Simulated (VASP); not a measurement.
**SnTe with and without spin-orbit coupling**

Aim: run bands, DOS and a relaxation of SnTe twice, without and with spin-orbit coupling. All runs use PBE. Left out of this account: 1 further run (fields: a reference on another mesh). The start is a cell from a database of measured crystal structures.

Calculated with VASP 6.6.1; PBE; plane waves and PAW (Sn_d, Te), in the first sound run; inputs show where later runs differ.

## Step 1: The starting structure

The structure is cubic, space group Fm-3m (No. 225). The conventional cell has a = 6.313 Å, b = 6.313 Å, c = 6.313 Å, α = 90.00°, β = 90.00°, γ = 90.00°. Nearest to Sn lie 6 Te at 3.16 Å. Nearest to Te lie 6 Sn at 3.16 Å. Farther neighbours and most contacts between anions are not listed.

Coordinates:

```xyz
2
Lattice="0.0000 3.1565 3.1565 3.1565 0.0000 3.1565 3.1565 3.1565 0.0000" Properties=species:S:1:pos:R:3 pbc="T T T"
Sn    0.0000    0.0000    0.0000
Te    3.1565    3.1565    3.1565
```

## Step 2: Band structure (PBE)

Levels along the symmetry lines show where the bands peak and cross; KPOINTS_OPT computes them in the converged potential. PBE, the usual starting point, adds the gradient of the density.

File INCAR:

```
SYSTEM = SnTe
PREC = Accurate
ENCUT = 400
EDIFF = 1E-06
NELM = 100
ISMEAR = -1
SIGMA = 0.05
LREAL = .FALSE.
ALGO = Normal
GGA = PE
NBANDS = 22
LORBIT = 11
LWAVE = .FALSE.
LCHARG = .FALSE.
KPAR = 2
```

File POSCAR:

```
SnTe
1.0
    0.0000000000      3.1565000000      3.1565000000
    3.1565000000      0.0000000000      3.1565000000
    3.1565000000      3.1565000000      0.0000000000
Sn Te
1 1
Direct
    0.0000000000      0.0000000000      0.0000000000
    0.5000000000      0.5000000000      0.5000000000
```

File KPOINTS:

```
Automatic mesh
0
Gamma
6 6 6
0 0 0
```

File KPOINTS_OPT:

```
Line mode
16
Line-mode
Reciprocal
  0.00000000   0.00000000   0.00000000 GAMMA
  0.50000000   0.00000000   0.50000000 X

  0.50000000   0.00000000   0.50000000 X
  0.50000000   0.25000000   0.75000000 W

  0.50000000   0.25000000   0.75000000 W
  0.37500000   0.37500000   0.75000000 K

  0.37500000   0.37500000   0.75000000 K
  0.00000000   0.00000000   0.00000000 GAMMA

  0.00000000   0.00000000   0.00000000 GAMMA
  0.50000000   0.50000000   0.50000000 L

  0.50000000   0.50000000   0.50000000 L
  0.62500000   0.25000000   0.62500000 U

  0.62500000   0.25000000   0.62500000 U
  0.50000000   0.25000000   0.75000000 W

  0.50000000   0.25000000   0.75000000 W
  0.50000000   0.50000000   0.50000000 L

  0.50000000   0.50000000   0.50000000 L
  0.37500000   0.37500000   0.75000000 K

  0.62500000   0.25000000   0.62500000 U
  0.50000000   0.00000000   0.50000000 X
```

The projector-augmented-wave data sets are Sn_d and Te (PBE family, release 64).

Run with:

```console
$ mpirun -np 2 vasp_std
```

Output:

```text
[banner, memory and clock lines left out]
running    2 mpi-ranks, on    1 nodes
 distrk:  each k-point on    1 cores,    2 groups
 distr:  one band on    1 cores,    1 groups

 POSCAR found type information on POSCAR SnTe
 POSCAR found :  2 types and       2 ions
 LDA part: xc-table for (Slater+PW92), standard interpolation
 POSCAR, INCAR and KPOINTS ok, starting setup
 FFT: planning ... GRIDC
 FFT: planning ... GRID_SOFT
 FFT: planning ... GRID
 WAVECAR not read
 entering main loop
       N       E                     dE             d eps       ncg     rms          rms(c)
DAV:   1     0.139627163604E+03    0.13963E+03   -0.76107E+03   748   0.854E+02
DAV:   2     0.767346129640E+01   -0.13195E+03   -0.12556E+03   734   0.302E+02
DAV:   3    -0.713625008382E+01   -0.14810E+02   -0.14720E+02   870   0.778E+01
DAV:   4    -0.758576285200E+01   -0.44951E+00   -0.44933E+00   832   0.141E+01
DAV:   5    -0.760047051197E+01   -0.14708E-01   -0.14707E-01   980   0.260E+00    0.491E+00
DAV:   6    -0.754677216704E+01    0.53698E-01   -0.95352E-02  1000   0.180E+00    0.307E+00
DAV:   7    -0.754778361185E+01   -0.10114E-02   -0.45699E-02   876   0.866E-01    0.836E-01
DAV:   8    -0.754793214798E+01   -0.14854E-03   -0.65146E-03   946   0.561E-01    0.187E-01
DAV:   9    -0.754799088909E+01   -0.58741E-04   -0.51063E-04  1000   0.193E-01    0.725E-02
DAV:  10    -0.754800203781E+01   -0.11149E-04   -0.10017E-04   842   0.679E-02    0.158E-02
DAV:  11    -0.754800400147E+01   -0.19637E-05   -0.22102E-05   948   0.327E-02    0.185E-02
DAV:  12    -0.754800378830E+01    0.21317E-06   -0.14472E-06   744   0.636E-03
   1 F= -.75480038E+01 E0= -.75468335E+01  d E =-.234049E-02
 Start KPOINTS_OPT (optional k-point list driver)
k-point batch [1-16\160]
       N       E                     dE             ncg
DAV:   1     0.143137375780E+03   -0.42610E+04      750
DAV:   2    -0.193546128417E+04   -0.20786E+04      772
DAV:   3    -0.215337529576E+04   -0.21791E+03      828
DAV:   4    -0.215985850161E+04   -0.64832E+01      860
DAV:   5    -0.216007350298E+04   -0.21500E+00     1000
DAV:   6    -0.216007842765E+04   -0.49247E-02      862
DAV:   7    -0.216007856958E+04   -0.14192E-03     1040
DAV:   8    -0.216007857421E+04   -0.46303E-05      716
DAV:   9    -0.216007857458E+04   -0.37310E-06      610
[...]
k-point batch [145-160\160]
       N       E                     dE             ncg
DAV:   1    -0.462682566291E+02   -0.94256E+04      764
DAV:   2    -0.204958553447E+04   -0.20033E+04      762
DAV:   3    -0.226457767172E+04   -0.21499E+03      850
DAV:   4    -0.227069716087E+04   -0.61195E+01      930
DAV:   5    -0.227090960096E+04   -0.21244E+00      868
DAV:   6    -0.227091492804E+04   -0.53271E-02      978
DAV:   7    -0.227091505902E+04   -0.13098E-03      956
DAV:   8    -0.227091506223E+04   -0.32042E-05      764
DAV:   9    -0.227091506246E+04   -0.23480E-06      592
```

Run time: 35 s. Hardware: 2 MPI ranks of AMD EPYC 9R14 (Zen 4), shared host; peak memory 0.3 GiB.

The logs omit lines about the potential files and the build; timing stands in the text.

From OUTCAR (step 2):

```text
ion  position               nearest neighbor table
   1  0.000  0.000  0.000-   2 3.16   2 3.16   2 3.16   2 3.16   2 3.16   2 3.16
   2  0.500  0.500  0.500-   1 3.16   1 3.16   1 3.16   1 3.16   1 3.16   1 3.16

  LATTYP: Found a face centered cubic cell.
 ALAT       =     6.3130000000

 Subroutine GETGRP returns: Found 48 space group operations
 (whereof 48 operations were pure point group operations)

The static configuration has the point symmetry O_h .

 Found     16 irreducible k-points:

   k-points           NKPTS =     16   k-points in BZ     NKDIM =     16   number of bands    NBANDS=     22

   dimension x,y,z NGX =    30 NGY =   30 NGZ =   30
   dimension x,y,z NGXF=    60 NGYF=   60 NGZF=   60

   ENCUT  =  400.0 eV  29.40 Ry    5.42 a.u.   7.28  7.28  7.28*2*pi/ulx,y,z

   NELECT =      20.0000    total number of electrons

 k-points in reciprocal lattice and weights: Automatic mesh
   0.00000000  0.00000000  0.00000000       0.005
   0.16666667  0.00000000  0.00000000       0.037
   0.33333333  0.00000000  0.00000000       0.037
   0.50000000  0.00000000  0.00000000       0.019
   0.16666667  0.16666667  0.00000000       0.028
   0.33333333  0.16666667  0.00000000       0.111
   0.50000000  0.16666667  0.00000000       0.111
  -0.33333333  0.16666667  0.00000000       0.111
  -0.16666667  0.16666667  0.00000000       0.056
[...]
-0.33333333  0.33333333  0.16666667       0.111
  -0.33333333  0.50000000  0.16666667       0.056

 average (electrostatic) potential at core
       1-100.6648       2 -87.8559

 E-fermi :   6.9415

 k-point     1 :       0.0000    0.0000    0.0000
  band No.  band energies     occupation
    ...
      6      -5.8764      2.00000
      7       2.1865      2.00000
      8       4.7584      2.00000
      9       4.7584      2.00000
     10       4.7584      2.00000
     11      10.2252      0.00000
     12      10.2252      0.00000
     13      10.2252      0.00000
     14      11.6478      0.00000
     15      11.6478      0.00000
    ...

 k-point     2 :       0.1667    0.0000    0.0000
  band No.  band energies     occupation
    ...
      6      -5.6468      2.00000
      7       1.0839      2.00000
      8       4.8014      2.00000
      9       4.8014      2.00000
     10       5.4927      2.00000
     11       9.1837      0.00000
     12       9.1837      0.00000
     13       9.2284      0.00000
     14      11.6465      0.00000
     15      12.2038      0.00000
    ...

 k-point     3 :       0.3333    0.0000    0.0000
  band No.  band energies     occupation
    ...
      6      -5.0499      2.00000
      7      -0.5767      2.00000
      8       4.9561      2.00000
      9       4.9561      2.00000
     10       6.2829      2.00000
     11       7.8430      0.00000
     12       7.8430      0.00000
     13       7.8919      0.00000
     14      12.7548      0.00000
     15      13.7195      0.00000
    ...

  Total        0.7814520      0.7814520      0.7814520     -0.0000000      0.0000000     -0.0000000
  in kB       19.9051519     19.9051519     19.9051519     -0.0000000      0.0000000     -0.0000000
  external PRESSURE =      19.9051519 kB  Pullay stress =       0.0000000 kB

  energy-cutoff  :      400.00
  volume of cell :       62.90
      direct lattice vectors                 reciprocal lattice vectors
     0.000000000  3.156500000  3.156500000    -0.158403295  0.158403295  0.158403295
     3.156500000  0.000000000  3.156500000     0.158403295 -0.158403295  0.158403295
     3.156500000  3.156500000  0.000000000     0.158403295  0.158403295 -0.158403295

 POSITION                                       TOTAL-FORCE (eV/Angst)
 -----------------------------------------------------------------------------------
      0.00000      0.00000      0.00000        -0.000000      0.000000     -0.000000
      3.15650      3.15650      3.15650         0.000000     -0.000000      0.000000
 -----------------------------------------------------------------------------------
    total drift:                               -0.000000      0.000000      0.000000

  FREE ENERGIE OF THE ION-ELECTRON SYSTEM (eV)
  ---------------------------------------------------
  free  energy   TOTEN  =        -7.5480037883 eV

  energy  without entropy=       -7.5456633028  energy(sigma->0) =       -7.54683355

 total charge
# of ion       s       p       d       tot
------------------------------------------
    1        1.366   0.735   9.984  12.085
    2        1.388   1.963   0.029   3.380
--------------------------------------------------
tot          2.753   2.699  10.013  15.465

[... 3 further parts left out ...]
```

Spin-orbit coupling is off here; with elements this heavy it splits and shifts levels by tenths of an eV or more. Beside the point of the least direct gap the conduction band falls away, a mark of inverted bands. Without spin-orbit coupling such bands can cross within one step of the path, so this gap is not established and may be zero.

This step gave:

| Quantity | Value |
| --- | --- |
| electronic steps | 12 |
| electrons | 20 |
| bands | 22 |
| irreducible k points | 16 |
| symmetry operations | 48 |
| free energy (TOTEN) | -7.548 eV |
| energy at zero smearing | -7.547 eV |
| Fermi energy | 6.941 eV |
| pressure | 1.991 GPa |
| metallic | no |
| least gap on mesh and path | 0.05850 eV |
| least direct gap on mesh and path | 0.08100 eV |
| valence top at k | 0.5, 0.5, 0.5 |
| conduction bottom at k | 0.5083, 0.4833, 0.5083 |
| least direct gap at k | 0.5, 0.5, 0.5 |

Electronic bands along the path, in eV, zero at the valence-band top; v1 is the highest filled band, c1 the lowest empty one:

```tsv
point	v4	v3	v2	v1	c1	c2	c3	c4
Γ	-4.71	-2.14	-2.14	-2.14	3.32	3.32	3.32	4.75
0.47 of the way	-6.27	-2.97	-2.97	-1.71	1.68	3.11	3.76	3.76
X	-6.48	-5.55	-3.73	-3.73	2.18	4.89	4.89	6.34
0.53 of the way	-7.04	-5.33	-4.15	-2.44	2.82	3.03	5.18	5.83
W	-7.37	-4.81	-4.81	-0.84	0.83	4.60	4.60	6.03
0.47 of the way	-7.39	-5.06	-4.21	-1.56	1.59	3.88	5.10	5.26
K	-7.42	-5.16	-3.24	-2.71	3.00	3.06	4.18	5.52
0.53 of the way	-6.81	-3.27	-1.62	-0.34	0.64	0.81	3.54	5.06
Γ	-4.71	-2.14	-2.14	-2.14	3.32	3.32	3.32	4.75
0.47 of the way	-6.51	-2.05	-2.05	-1.05	1.70	1.70	1.76	5.01
L	-8.32	-1.81	-1.81	0.00	0.08	0.36	0.36	7.75
0.53 of the way	-8.00	-3.83	-2.57	-1.75	1.56	1.71	3.53	5.79
U	-7.42	-5.16	-3.24	-2.71	3.00	3.06	4.18	5.52
0.47 of the way	-7.40	-5.08	-4.09	-1.72	1.76	3.79	4.94	5.32
W	-7.37	-4.81	-4.81	-0.84	0.83	4.60	4.60	6.03
0.53 of the way	-8.00	-3.62	-3.22	-0.95	0.47	2.67	3.34	6.11
L	-8.32	-1.81	-1.81	0.00	0.08	0.36	0.36	7.75
0.53 of the way	-8.00	-3.83	-2.57	-1.75	1.56	1.71	3.53	5.79
K	-7.42	-5.16	-3.24	-2.71	3.00	3.06	4.18	5.52
jump to U	-7.42	-5.16	-3.24	-2.71	3.00	3.06	4.18	5.52
0.47 of the way	-6.86	-5.44	-3.59	-3.36	2.62	4.15	4.41	6.08
X	-6.48	-5.55	-3.73	-3.73	2.18	4.89	4.89	6.34
```

Of the projections kept (Sn, Te), the largest for each band there; the rest of the weight can lie on other orbitals:

```tsv
point	v4	v3	v2	v1	c1	c2	c3	c4
Γ	Sn 0.66	Te 0.76	Te 0.76	Te 0.76	Sn 0.76	Sn 0.76	Sn 0.76	Te 0.52
X	Sn 0.90	Te 0.60	Te 0.66	Te 0.66	Sn 0.53	Sn 0.60	Sn 0.60	Te 0.58
W	Sn 0.92	Te 0.62	Te 0.62	Te 0.75	Sn 0.85	Te 0.78	Te 0.78	Sn 0.72
K	Sn 0.89	Te 0.61	Te 0.69	Sn 0.51	Sn 0.62	Te 0.59	Sn 0.78	Te 0.63
Γ	Sn 0.66	Te 0.76	Te 0.76	Te 0.76	Sn 0.76	Sn 0.76	Sn 0.76	Te 0.52
L	Sn 0.84	Te 0.93	Te 0.93	Sn 0.65	Sn 0.51	Sn 0.91	Sn 0.91	Te 0.73
```

The points sampled leave a gap of 0.06 eV, which may hide a crossing.

[end of part 1 of 4]

[Lines on the potential files, build, host, timing and source positions are cut from VASP's logs without a mark.]

[Logs are printed without paths, hosts, clocks, repeated set-up lines and the standing remarks that a program may print on its own settings, such as how far it seeks lower states.]

[Hosts, paths, dates, database ids (printed as entryN), source tags and the programs' standing remarks are cut or masked in the printed files.]

[A measured line is paired with the nearest computed mode of its activity, which favours agreement.]

[In band tables of VASP the shares of atoms and orbitals are scaled to a sum of 1 inside the atoms' spheres.]
